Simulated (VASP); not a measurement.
The input files of a VASP run:

**KPOINTS**
```
Automatic mesh
0
Gamma
8 8 8
0 0 0
```

File POSCAR:
```
CuCl
1.0
  0.0000000000   2.6801994313   2.6801994313
  2.6801994313   0.0000000000   2.6801994313
  2.6801994313   2.6801994313   0.0000000000
Cu Cl
1 1
Cartesian
  0.0000000000   0.0000000000   0.0000000000
  1.3400997157   1.3400997157   1.3400997157
```

**INCAR**
```
LCHARG = .FALSE.
LASPH = .TRUE.
LREAL = .FALSE.   ! projection in real space or not
EDIFF = 1E-6   ! SCF stop (eV)
LMIXTAU = .TRUE.
NELM = 100   ! most electronic steps
ISIF = 3   ! ions, shape and volume
LWAVE = .FALSE.
METAGGA = R2SCAN
ISMEAR = 0
PREC = Accurate
LMAXMIX = 4
NSW = 60
EDIFFG = -0.01   ! ionic stop
SYSTEM = CuCl
SIGMA = 0.05
ALGO = Normal   ! blocked Davidson
IBRION = 2   ! conjugate gradients
ENCUT = 520   ! plane-wave cut-off (eV)
```

POTCAR, in this order: Cu Cl (PBE.64 set). Program: vasp_std.

Task: Translate this r2SCAN calculation to the unnamed code.

Result: One equivalent input (not run):
Unnamed-code input:
```yaml
crystal:
  lattice:
    - [0.0000000, 2.6801994, 2.6801994]
    - [2.6801994, 0.0000000, 2.6801994]
    - [2.6801994, 2.6801994, 0.0000000]
  atoms:
    - { symbol: Cu, position: [0.0000000, 0.0000000, 0.0000000] }
    - { symbol: Cl, position: [0.2500000, 0.2500000, 0.2500000] }
kpoints:
  mp_grid: { grid: [8, 8, 8] }
hamiltonian:
  xc: r2scan
  pseudopotentials: { kind: paw }
scf:
  occupations: { method: gaussian, width: 0.05 }
  max_iter: 100
relax:
  max_steps: 60
  f_tol: 0.01
  cell: {}
output: { forces: true, stress: true, eigenvalues: true }
```
Limits of the translation: each code has its own PAW files, so the cut-off isn't converted (ENCUT is set for VASP's; basis.ecutwfc is left out, and the unnamed code then takes the one that its files recommend); the unnamed code stops its SCF on the density residual and VASP on the energy change (EDIFF).

The compound is CuCl in the zinc blende structure. It was relaxed first. The start is the result of an earlier pass.
